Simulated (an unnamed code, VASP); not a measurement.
# Cross-check of TaO2 between VASP and the unnamed code, part 2 of 2

Aim: how closely do two programs agree when they are given the same cell, functional and k mesh? Of the first pair: The structure shown is the start of the unnamed-code relaxation below; VASP solves that cell, so the two are compared at the walk's first step.

VASP 6.6.1 and the unnamed code.

So far. Step 3 (VASP: single point, PBE, start cell, pair 1): The run ends at a pressure of -0.47 GPa, with forces up to 0.88 eV/Å. Step 7 (VASP: single point, PBE, relaxed cell, pair 2): The run ends at a pressure of 0.15 GPa, with forces up to 0.085 eV/Å.

### 9. The unnamed code: relaxation, PBE

Level of this step: the unnamed code beside VASP: Kohn-Sham DFT, plane waves, PBE (unnamed code).

The two programs are compared at the cell with which this relaxation starts, whose forces are those of its first step.

The structure compared here is the start of the unnamed-code relaxation; VASP solves that cell, so the two are compared at the walk's first step.

input.yaml reads:

```yaml
crystal:
  lattice:
    - [2.9759263965, 0.0, 0.0]
    - [-1.4879631983, 2.5772278592, 0.0]
    - [0.0, 0.0, 28.7]
  atoms:
    - { symbol: Ta, position: [0.3319610414, 0.6639220828, 0.3484320557] }
    - { symbol: O, position: [0.6744269429, 0.3488538857, 0.3895865117] }
    - { symbol: O, position: [0.6744269429, 0.3488538857, 0.3072775997] }
  periodic: [true, true, false]
kpoints:
  mp_grid: { grid: [18, 18, 1] }
hamiltonian:
  xc: pbe
scf:
  occupations: { method: methfessel_paxton, width: 0.15 }
output:
  forces: true
  stress: true
  eigenvalues: true
relax:
  adjacent_minimum: "off"
  f_tol: 0.002
  max_steps: 120
  cell: { stress_2d_tol: 0.005 }
```

On the command line:

```sh
> dft run input.yaml --threads 8 --pin off --max-ram 14336MiB --backend cpu --events-out ev --progress --plain --runs-dir out
```

Numbers of over 12 decimals in the logs are rounded to 6 here.

Output:

```text
[...]
Crystal: 3 atoms, lattice volume = 220.119 Å³
Basis set: ecut = 420 eV, 4187 PW (Γ), exchange–correlation on 40×40×384 points (8 copies of the dense FFT grid, shifted against one another)
Bands: 17, of which v1, the nominal top of the filled ones, is band 13 counted from 1 (12 counted from 0)
Symmetry: 4 space group operations
[...]
k-points: 91 of 324 (time reversal used)
[...]
--- Relaxed structure (11 steps of the walk, 10 accepted, 2 SCFs on fresh bases) ---
[...]
cell:  # Å, volume = 219.9577 Å³
    - [2.993437, 2.9037245263841816e-11, 0.0]
    - [-1.496719, 2.560278, 0.0]
    - [0.0, 0.0, 28.7]
  atoms:
    - { symbol: Ta, position: [0.329170, 0.658341, 0.3484320557] }
    - { symbol: O, position: [0.675822, 0.351645, 0.389697] }
    - { symbol: O, position: [0.675822, 0.351645, 0.307167] }
[key lines of the parts left out:]
SCF converged after 7 iterations
Free energy (F): -11069.087266 eV
Fermi energy:    -6.812354 eV
P = ½ c Tr σ = 0.0002 N/m
```

Run time: 66 s. Hardware: 8 threads of Arm Neoverse V2, shared host; peak memory 0.77 GiB.

### 10. VASP: single point, PBE, start cell, pair 3

The same cell, functional, mesh and smearing now go to VASP, with its own data sets.

INCAR reads:

```
SYSTEM = TaO2
PREC = Accurate
ENCUT = 520
EDIFF = 1E-06
NELM = 120
ISMEAR = 1
SIGMA = 0.15
LREAL = .FALSE.
ALGO = Normal
GGA = PE
NBANDS = 17
LASPH = .TRUE.
LORBIT = 11
LWAVE = .FALSE.
LCHARG = .FALSE.
ISIF = 2
LDIPOL = .TRUE.
IDIPOL = 3
DIPOL = 0.5 0.5 0.348
LVHAR = .TRUE.
GGA_COMPAT = .FALSE.
NELMDL = -8
KPAR = 2
```

POSCAR reads:

```
TaO2
1.0
    2.9759260000      0.0000000000      0.0000000000
   -1.4879630000      2.5772280000      0.0000000000
    0.0000000000      0.0000000000     28.7000000000
Ta O
1 2
Direct
    0.3319609286      0.6639218571      0.3484320557
    0.6744269425      0.3488538849      0.3895865157
    0.6744269425      0.3488538849      0.3072775958
```

KPOINTS reads:

```
Automatic mesh
0
Gamma
18 18 1
0 0 0
```

The projector-augmented-wave data sets are Ta_pv and O (PBE family, release 64).

On the command line:

```sh
> mpirun -np 2 vasp_std
```

Output:

```text
[... set-up lines as in an earlier step ...]
 entering main loop
       N       E                     dE             d eps       ncg     rms          rms(c)
DAV:   1     0.173844979381E+03    0.17384E+03   -0.10924E+04  3822   0.100E+03
DAV:   2    -0.119119905513E+02   -0.18576E+03   -0.17900E+03  4259   0.242E+02
DAV:   3    -0.331129273257E+02   -0.21201E+02   -0.21079E+02  4063   0.887E+01
DAV:   4    -0.334419395723E+02   -0.32901E+00   -0.32738E+00  4468   0.119E+01
[...]
DAV:  21    -0.286407676744E+02   -0.61271E-05   -0.18658E-07  3041   0.141E-03    0.301E-04
DAV:  22    -0.286407720669E+02   -0.43924E-05   -0.15772E-07  2908   0.131E-03    0.130E-04
DAV:  23    -0.286407730594E+02   -0.99259E-06   -0.12654E-08  2241   0.449E-04
   1 F= -.28640773E+02 E0= -.28640615E+02  d E =-.472881E-03
```

Hardware: 2 MPI ranks of AMD EPYC 9R14 (Zen 4), shared host.

OUTCAR, selected parts (step 10):

```text
  Total        0.6156058     -0.0938953      0.2521332      0.0000000      0.0000000      0.0000000
  in kB        4.4808092     -0.6834358      1.8352017      0.0000000      0.0000000      0.0000000
  external PRESSURE =       1.8775250 kB  Pullay stress =       0.0000000 kB

 POSITION                                       TOTAL-FORCE (eV/Angst)
 -----------------------------------------------------------------------------------
      0.00000      1.71108     10.00000         0.000000     -0.149951      0.000000
      1.48796      0.89908     11.18113         0.000000      0.074975      0.129515
      1.48796      0.89908      8.81887         0.000000      0.074975     -0.129515
 -----------------------------------------------------------------------------------
    total drift:                               -0.000001     -0.000276      0.000096

  FREE ENERGIE OF THE ION-ELECTRON SYSTEM (eV)
  ---------------------------------------------------
  free  energy   TOTEN  =       -28.6407730594 eV

  energy  without entropy=      -28.6403001783  energy(sigma->0) =      -28.64061543

[... 3 further parts left out ...]
[key lines of the parts left out:]
E-fermi :  -5.0881
```

The run ends at a pressure of 0.19 GPa, with forces up to 0.15 eV/Å.

### 11. Differences

What differs besides the data sets and the points named for the pairs above, as far as they apply: the data sets hold 25 valence electrons in the unnamed code (on its default PAW (the set named soft_2) files) and 23 in VASP; the cutoff is 420 eV in the unnamed code and 520 eV in VASP. Total energies have different zeros and are not compared.

Forces (eV/Å; atoms numbered as in POSCAR):

```csv
atom,"unnamed code x, y, z","VASP x, y, z"
Ta1,"0.000, -0.171, 0.000","0.000, -0.150, 0.000"
O2,"0.000, 0.085, 0.042","0.000, 0.075, 0.130"
O3,"0.000, 0.085, -0.042","0.000, 0.075, -0.130"
```

The forces differ by 42 meV/Å r.m.s., which is 48.7 % of the r.m.s. force of 0.086 eV/Å (both taken over all components). Where the cell holds vacuum, a pressure given here is an average over it and none of the material.

### 12. Summary of results

```
r.m.s. force difference (single point, PBE, start cell, pair 1)   : 9.3 % of the r.m.s. force
r.m.s. force difference (single point, PBE, relaxed cell, pair 2) : 40 meV/Å
r.m.s. force difference (single point, PBE, start cell, pair 3)   : 42 meV/Å
```

**Reading.** The r.m.s. force difference is 42 meV/Å (single point, PBE, start cell, pair 3), beyond the 12 meV/Å picked in this series as the mark of a large difference. The data sets hold unlike numbers of valence electrons (25 in the unnamed code and 23 in VASP), so part of the differences may come from the potentials. Single point, PBE, start cell, pair 1, VASP with the data sets Ta_sv_GW and O: r.m.s. force difference goes from 39 to 18 meV/Å. What causes the difference of the single point, PBE, relaxed cell, pair 2 pair stays open here. What causes the difference of the single point, PBE, start cell, pair 3 pair stays open here. VASP runs on this material, other cells and data sets included, that failed, so that no pair exists: single point, PBE (refused). 8 further pairs of this series are not shown here. How closely two codes agree says nothing of how well the functional describes the real material.

[Lines on the potential files, build, host, timing and source positions are cut from VASP's logs without a mark.]

[Logs are printed without paths, hosts, clocks, repeated set-up lines and the standing remarks that a program may print on its own settings, such as how far it seeks lower states.]

[Hosts, paths, dates, database ids (printed as entryN), source tags and the programs' standing remarks are cut or masked in the printed files.]

[VASP runs that did not converge can be left out without a line of their own.]
